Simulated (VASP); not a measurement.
# Ti2Ga (P-6m2) in VASP: further runs

Ti2Ga is run at these levels: PBE; tasks: single point.

Program: VASP 6.6.1. These are calculated values, not measurements. Logs are shortened: lines on timing, memory, paths and dates and some standing lists are left out, and cuts for length are marked.

### Step 1. The cell of the first run

It takes space group P-6m2 (No. 187, hexagonal). The conventional cell has a = 4.099 Å, b = 4.099 Å, c = 5.071 Å, α = 90.00°, β = 90.00°, γ = 120.00°. Within 3.1 Å of Ti (site symmetry -6m2) lie 3 Ti at 2.37 Å. Ti (site symmetry -6m2) has 3 Ti at 2.37 Å and 2 Ga at 2.54 Å within 3.1 Å. Within 3.3 Å of Ga (site symmetry -6m2) lie 2 Ti at 2.54 Å.

The cell was generated, and may not be a known phase.

### Step 2. Single point, PBE

INCAR

```
ALGO     = Normal         # electronic algorithm
EDIFF    = 1E-6           # SCF threshold, eV
ENCUT    = 500            # plane-wave cutoff, eV
GGA      = PE             # functional
GGA_COMPAT= F            
ISIF     = 2              # what is computed and relaxed
ISMEAR   = 0              # smearing method
LASPH    = T              # aspherical terms in the spheres
LCHARG   = F              # write CHGCAR
LREAL    = F              # projectors in reciprocal space
LWAVE    = F              # write WAVECAR
NBANDS   = 26             # bands
NELM     = 120            # most SCF steps
PREC     = Accurate       # precision mode
SIGMA    = 0.1            # smearing width, eV
```

KPOINTS

```
k-points
0
Gamma
  6 6 4
```

POSCAR

```
Ti2Ga
1.0
    4.0989435111      0.0000000032      0.0000000000
   -2.0494717583      3.5497892076      0.0000000000
    0.0000000000      0.0000000000      5.0709797174
Ti Ga
2 1
Direct
    0.6666666667      0.3333333333      0.5000000000
    0.3333333333      0.6666666667      0.5000000000
    0.3333333333      0.6666666667      0.0000000000
```

Potentials or basis: VASP PAW PBE potentials, release 64 (Ti_sv, Ga_d).

The run is started by

```sh
$ cat potpaw_PBE.64/Ti_sv/POTCAR potpaw_PBE.64/Ga_d/POTCAR > POTCAR
$ mpirun -np 1 vasp_std > vasp.out
```

OUTCAR:

```text
EDIFF = 1E-6
   ENCUT = 500
   GGA = PE
   ISIF = 2
   ISMEAR = 0
   LASPH = T
   LREAL = F
   NELM = 120
   PREC = Accurate

 ion  position               nearest neighbor table
   1  0.667  0.333  0.500-   2 2.37   2 2.37   2 2.37
   2  0.333  0.667  0.500-   1 2.37   1 2.37   1 2.37   3 2.54   3 2.54
   3  0.333  0.667  0.000-   2 2.54   2 2.54

  LATTYP: Found a hexagonal cell.
 ALAT       =     4.0989435111
 C/A-ratio  =     1.2371431086

  Lattice vectors:

 A1 = (   4.0989435111,   0.0000000032,   0.0000000000)
 A2 = (  -2.0494717583,   3.5497892076,   0.0000000000)
 A3 = (   0.0000000000,   0.0000000000,   5.0709797174)

Analysis of symmetry for initial positions (statically):
=====================================================================
 Subroutine PRICEL returns:
 Original cell was already a primitive cell.

 Routine SETGRP: Setting up the symmetry group for a
 hexagonal supercell.

 Subroutine GETGRP returns: Found 12 space group operations
 (whereof 12 operations were pure point group operations)
 out of a pool of 24 trial point group operations.

The static configuration has the point symmetry D_3h.

Analysis of symmetry for dynamics (positions and initial velocities):
=====================================================================
 Subroutine PRICEL returns:
 Original cell was already a primitive cell.

 Routine SETGRP: Setting up the symmetry group for a
 hexagonal supercell.

 Subroutine GETGRP returns: Found 12 space group operations
 (whereof 12 operations were pure point group operations)
 out of a pool of 24 trial point group operations.

The dynamic configuration has the point symmetry D_3h.

 Subroutine INISYM returns: Found 12 space group operations
 (whereof 12 operations are pure point group operations),
 and found     1 'primitive' translations

----------------------------------------------------------------------------------------

                                     Primitive cell

  volume of cell :      73.7847

  direct lattice vectors                    reciprocal lattice vectors
     4.098943511  0.000000003  0.000000000     0.243965304  0.140853434  0.000000000
    -2.049471758  3.549789208  0.000000000    -0.000000000  0.281706868  0.000000000
     0.000000000  0.000000000  5.070979717     0.000000000  0.000000000  0.197200552

  length of vectors
     4.098943511  4.098943511  5.070979717     0.281706868  0.281706868  0.197200552

  position of ions in fractional coordinates (direct lattice)
     0.666666667  0.333333333  0.500000000
     0.333333333  0.666666667  0.500000000
     0.333333333  0.666666667  0.000000000

  ion indices of the primitive-cell ions
   primitive index   ion index
                 1           1
                 2           2
                 3           3

----------------------------------------------------------------------------------------

 KPOINTS: k-points

Automatic generation of k-mesh.
 Grid dimensions read from file:
 generate k-points for:    6    6    4

 Generating k-lattice:

  Cartesian coordinates                     Fractional coordinates (reciprocal lattice)
     0.040660884  0.023475572  0.000000000     0.166666667 -0.000000000  0.000000000
    -0.000000000  0.046951145  0.000000000     0.000000000  0.166666667  0.000000000
     0.000000000  0.000000000  0.049300138     0.000000000  0.000000000  0.250000000

  Length of vectors
     0.046951145  0.046951145  0.049300138

  Shift w.r.t. Gamma in fractional coordinates (k-lattice)
     0.000000000  0.000000000  0.000000000

 Subroutine IBZKPT returns following result:
 ===========================================

 Found     21 irreducible k-points:

 Following reciprocal coordinates:
            Coordinates               Weight
  0.000000  0.000000  0.000000      1.000000
  0.166667  0.000000  0.000000      6.000000
  0.333333  0.000000  0.000000      6.000000
  0.500000  0.000000  0.000000      3.000000
  0.166667  0.166667  0.000000      6.000000
  0.333333  0.166667  0.000000     12.000000
[... 13 lines left out ...]
  0.333333  0.166667  0.500000     12.000000
  0.333333  0.333333  0.500000      2.000000
   k-points           NKPTS =     21   k-points in BZ     NKDIM =     21   number of bands    NBANDS=     26
   number of dos      NEDOS =    301   number of ions     NIONS =      3
   total plane-waves  NPLWV =  36000
   dimension x,y,z NGX =    30 NGY =   30 NGZ =   40
   dimension x,y,z NGXF=    60 NGYF=   60 NGZF=   80
   ions per type =               2   1
   NGX,Y,Z   is equivalent  to a cutoff of  12.17, 12.17, 13.11 a.u.
   NGXF,Y,Z  is equivalent  to a cutoff of  24.33, 24.33, 26.23 a.u.
 SYSTEM =  unknown system
   PREC   = accura    normal or accurate (medium, high low for compatibility)
   ISTART =      0    job   : 0-new  1-cont  2-samecut
   ICHARG =      2    charge: 1-file 2-atom 10-const
   ISPIN  =      1    spin polarized calculation?
   LNONCOLLINEAR =      F non collinear calculations
   LSORBIT =      F    spin-orbit coupling
   LASPH  =      T    aspherical Exc in radial PAW
   ENCUT  =  500.0 eV  36.75 Ry    6.06 a.u.   7.47  7.47  9.25*2*pi/ulx,y,z
   NELM   =    120;   NELMIN=  2; NELMDL= -5     # of ELM steps
   EDIFF  = 0.1E-05   stopping-criterion for ELM
   LREAL  =      F    real-space projection
   EDIFFG = 0.1E-04   stopping-criterion for IOM
   NSW    =      0    number of steps for IOM
   IBRION =     -1    ionic relax: 0-MD 1-quasi-New 2-CG
   NFREE  =      0    steps in history (QN), initial steepest desc. (CG)
   ISIF   =      2    stress and relaxation
   ISYM   =      2    0-nonsym 1-usesym 2-fastsym
   POTIM  = 0.5000    time-step for ionic-motion
   TEBEG  =    0.0;   TEEND  =   0.0 temperature during run
   PSTRESS=    0.0 pullay stress
   NELECT =      37.0000    total number of electrons
   NUPDOWN=      -1.0000    fix difference up-down
   EMIN   =  10.00;   EMAX   =-10.00  energy-range for DOS
   EFERMI =   0.00;   METHOD = LEGACY
   ISMEAR =     0;   SIGMA  =   0.10  broadening in eV -4-tet -1-fermi 0-gaus
   EFERMI_NEDOS =   21; number of points for ismear=-14 and -15
   IALGO  =     38    algorithm
   IMIX   =      4    mixing-type and parameters
     AMIX     =   0.40;   BMIX     =  1.00
     AMIX_MAG =   1.60;   BMIX_MAG =  1.00
  volume/ion in A,a.u.               =      24.59       165.97
  Fermi-wavevector in a.u.,A,eV,Ry     =   1.300629  2.457832 23.016086  1.691635
  Thomas-Fermi vector in A             =   2.431815
   LORBIT       =      0    0 simple, 1 ext, 2 COOP (PROOUT), +10 PAW based schemes
   GGA     = PE    functional components
   LHFCALC =     F    Hartree Fock is set to
   AEXX    =    0.0000 exact exchange contribution
   IVDW    =     0    specifies the selected vdW correction
   LEPSILON=     F    determine dielectric tensor
   LRPA    =     F    only Hartree local field effects (RPA)
 non-spin polarized calculation
 Gauss-broadening in eV      SIGMA  =   0.10
  energy-cutoff  :      500.00
  volume of cell :       73.78
 maximum number of plane-waves:      1896
 NGX is ok and might be reduce to    30
   NGX = 15   NGY = 15   NGZ = 19

 number of electron      37.0000007 magnetization

 Free energy of the ion-electron system (eV)
  ---------------------------------------------------
  ext. energy  EPLUGINS =         0.00000000
  ---------------------------------------------------
  free energy    TOTEN  =       -14.11979522 eV

  energy without entropy =      -14.07314578  energy(sigma->0) =      -14.09647050

 E-fermi :   3.8367     XC(G=0):  -9.5004

 val. band max:        3.7965713462   @ k =   0.1667   0.0000   0.5000
 cond. band min:       3.8432734219   @ k =   0.1667   0.0000   0.2500
 fundamental gap:      0.0467020756
 Fermi energy:         3.8367255447

 k-point     1 :       0.0000    0.0000    0.0000
  band No.  band energies     occupation
      1     -52.7181      2.00000
      2     -52.0280      2.00000
      3     -29.4507      2.00000
      4     -29.4507      2.00000
      5     -28.9168      2.00000
      6     -28.2673      2.00000
[... 18 lines left out ...]
     25       6.7843      0.00000
     26       7.7749      0.00000

 k-point     2 :       0.1667    0.0000    0.0000
  band No.  band energies     occupation
      1     -52.6945      2.00000
      2     -52.0540      2.00000
      3     -29.4811      2.00000
      4     -29.3933      2.00000
      5     -28.9035      2.00000
      6     -28.2812      2.00000
[... 18 lines left out ...]
     25       6.9979      0.00000
     26       7.8196      0.00000

 k-point     3 :       0.3333    0.0000    0.0000
  band No.  band energies     occupation
      1     -52.6402      2.00000
      2     -52.1130      2.00000
      3     -29.5378      2.00000
      4     -29.2585      2.00000
      5     -28.8750      2.00000
      6     -28.3303      2.00000
[... 18 lines left out ...]
     25       7.4583      0.00000
     26       7.7357      0.00000

 k-point     4 :       0.5000    0.0000    0.0000
  band No.  band energies     occupation
      1     -52.6080      2.00000
      2     -52.1477      2.00000
      3     -29.5643      2.00000
      4     -29.1741      2.00000
      5     -28.8595      2.00000
      6     -28.4152      2.00000
[... 18 lines left out ...]
     25       7.7192      0.00000
     26       7.7327      0.00000
[... 409 lines left out ...]
      1     -52.6549      2.00000
      2     -52.0972      2.00000
      3     -29.5359      2.00000
      4     -29.2778      2.00000
      5     -28.8832      2.00000
      6     -28.3103      2.00000
[... 18 lines left out ...]
     25       7.1070      0.00000
     26       7.5398      0.00000

 k-point    20 :       0.3333    0.1667    0.5000
  band No.  band energies     occupation
      1     -52.6080      2.00000
      2     -52.1476      2.00000
      3     -29.5912      2.00000
      4     -29.1140      2.00000
      5     -28.8600      2.00000
      6     -28.4745      2.00000
[... 18 lines left out ...]
     25       7.2099      0.00000
     26       7.4151      0.00000

 k-point    21 :       0.3333    0.3333    0.5000
  band No.  band energies     occupation
      1     -52.5899      2.00000
      2     -52.1669      2.00000
      3     -29.6266      2.00000
      4     -28.9657      2.00000
      5     -28.8518      2.00000
      6     -28.6224      2.00000
[... 18 lines left out ...]
     25       7.0636      0.00000
     26       7.1265      0.00000

------------------------ aborting loop because EDIFF is reached ----------------------------------------

  FORCE on cell =-STRESS in cart. coord.  units (eV):
  Direction    XX          YY          ZZ          XY          YZ          ZX
  --------------------------------------------------------------------------------------
  -------------------------------------------------------------------------------------
  Total        0.1112251      0.1112251     -0.0112112      0.0000000     -0.0000000      0.0000000
  in kB        2.4151669      2.4151669     -0.2434428      0.0000000     -0.0000000      0.0000000
  external PRESSURE =       1.5289637 kB  Pullay stress =       0.0000000 kB

 VOLUME and BASIS-vectors are now :
 -----------------------------------------------------------------------------
  energy-cutoff  :      500.00
  volume of cell :       73.78
      direct lattice vectors                 reciprocal lattice vectors
     4.098943511  0.000000003  0.000000000     0.243965304  0.140853434  0.000000000
    -2.049471758  3.549789208  0.000000000    -0.000000000  0.281706868  0.000000000
     0.000000000  0.000000000  5.070979717     0.000000000  0.000000000  0.197200552

 POSITION                                       TOTAL-FORCE (eV/Angst)
 -----------------------------------------------------------------------------------
      2.04947      1.18326      2.53549         0.000000     -0.000000      0.000000
     -0.00000      2.36653      2.53549        -0.000000     -0.000000      0.000000
     -0.00000      2.36653      0.00000         0.000000      0.000000      0.000000
 -----------------------------------------------------------------------------------
    total drift:                                0.000000     -0.000000     -0.000000

  FREE ENERGIE OF THE ION-ELECTRON SYSTEM (eV)
  ---------------------------------------------------
  free  energy   TOTEN  =       -14.1197952217 eV

  energy  without entropy=      -14.0731457843  energy(sigma->0) =      -14.09647050
```

Wall time 43 s (1 thread of Intel Xeon (Emerald Rapids), shared host); peak memory 0.19 GiB.

Results:

| Property | Result |
| --- | --- |
| Free energy | -14.1198 eV |
| Pressure | 0.2 GPa |
| Band gap on the k mesh | zero (an odd number of electrons rules out a gap without spin polarisation) |

Levels at points of the mesh, in eV from the Fermi level:
```
           k point  band 14  band 15  band 16  band 17  band 18  band 19  band 20  band 21  band 22  band 23
(0.00, 0.00, 0.00)    -6.56    -1.89    -0.13     0.29     0.29     0.67     0.67     1.18     1.18     2.24
(0.50, 0.00, 0.00)    -5.09    -1.95    -0.95    -0.50    -0.25    -0.23     0.22     0.86     1.45     2.60
(0.00, 0.00, 0.50)    -5.64    -3.64    -0.75    -0.06    -0.06     0.76     0.76     1.24     1.24     2.64
(0.50, 0.00, 0.50)    -4.41    -1.66    -1.46    -1.30    -0.74    -0.25     0.16     0.91     1.85     1.89
```

### Step 3. Single point, PBE, collinear spin

INCAR

```
  PREC = Accurate
  ENCUT = 500
  EDIFF = 1E-6
  ISMEAR = 0
  SIGMA = 0.1
  LREAL = F
  LASPH = T
  NELM = 200
  ALGO = Normal
  ISIF = 2
  LWAVE = F
  LCHARG = T
  ISPIN = 2
  MAGMOM = 1 1 0
  LORBIT = 11
  LMAXMIX = 4
  GGA = PE
  LELF = T
  LVHAR = T
  NBANDS = 30
  GGA_COMPAT = F
```

KPOINTS

```
regular mesh
0
Gamma
  6 6 4
```

POSCAR

```
Ti2Ga
1.0
    4.0989435111      0.0000000000      0.0000000000
   -2.0494717555      3.5497892093      0.0000000000
    0.0000000000      0.0000000000      5.0709797174
Ti Ga
2 1
Direct
    0.6666666667      0.3333333333      0.5000000000
    0.3333333333      0.6666666667      0.5000000000
    0.3333333333      0.6666666667      0.0000000000
```

Potentials or basis: VASP PAW PBE potentials, release 64 (Ti_sv, Ga_d).

The run is started by

```sh
$ cat potpaw_PBE.64/Ti_sv/POTCAR potpaw_PBE.64/Ga_d/POTCAR > POTCAR
$ mpirun -np 1 vasp_std > vasp.out
```

Run time: 2.2 min. Hardware: 1 thread of Intel Xeon 8481C, shared host; peak memory 0.24 GiB.

It converged, with:

| Property | Result |
| --- | --- |
| Free energy | -14.3559 eV |
| Pressure | 2.1 GPa |
| Net moment | 2.73 μB per cell |
| Site moments | Ti +1.24, +1.12; Ga -0.00 μB |
| Valence electrons inside the program's atomic spheres | Ti 10.43, 10.57; Ga 11.55 |

Stress tensor (GPa, compression positive):
```
2.27 0.00 0.00
0.00 2.27 0.00
0.00 0.00 1.78
```

Levels at points of the mesh, in eV from the Fermi level:
Spin up:
```tsv
k point	band 16	band 17	band 18	band 19	band 20	band 21	band 22	band 23	band 24	band 25
(0.00, 0.00, 0.00)	-0.30	-0.10	-0.10	0.29	0.29	0.69	0.69	1.90	2.61	2.61
(0.50, 0.00, 0.00)	-1.33	-0.82	-0.74	-0.61	-0.31	0.57	1.07	2.47	3.30	3.51
(0.00, 0.00, 0.50)	-1.17	-0.42	-0.42	0.38	0.38	0.74	0.74	2.26	2.38	2.38
(0.50, 0.00, 0.50)	-1.76	-1.65	-1.08	-0.73	-0.35	0.55	1.48	1.57	2.90	3.19
```
Spin down:
```tsv
k point	band 13	band 14	band 15	band 16	band 17	band 18	band 19	band 20	band 21	band 22
(0.00, 0.00, 0.00)	-14.12	-6.55	-1.31	-0.07	0.83	0.83	1.34	1.34	1.99	1.99
(0.50, 0.00, 0.00)	-14.12	-5.09	-1.82	-0.35	-0.14	0.28	0.59	1.01	1.14	1.96
(0.00, 0.00, 0.50)	-14.12	-5.71	-3.32	-0.26	0.41	0.41	1.44	1.44	2.09	2.09
(0.50, 0.00, 0.50)	-14.12	-4.45	-1.56	-1.21	-0.74	-0.33	0.59	0.87	1.44	2.30
```

[end of part 1 of 2]

The gap in the log of VASP goes by the Fermi energy; the results here count the filled bands.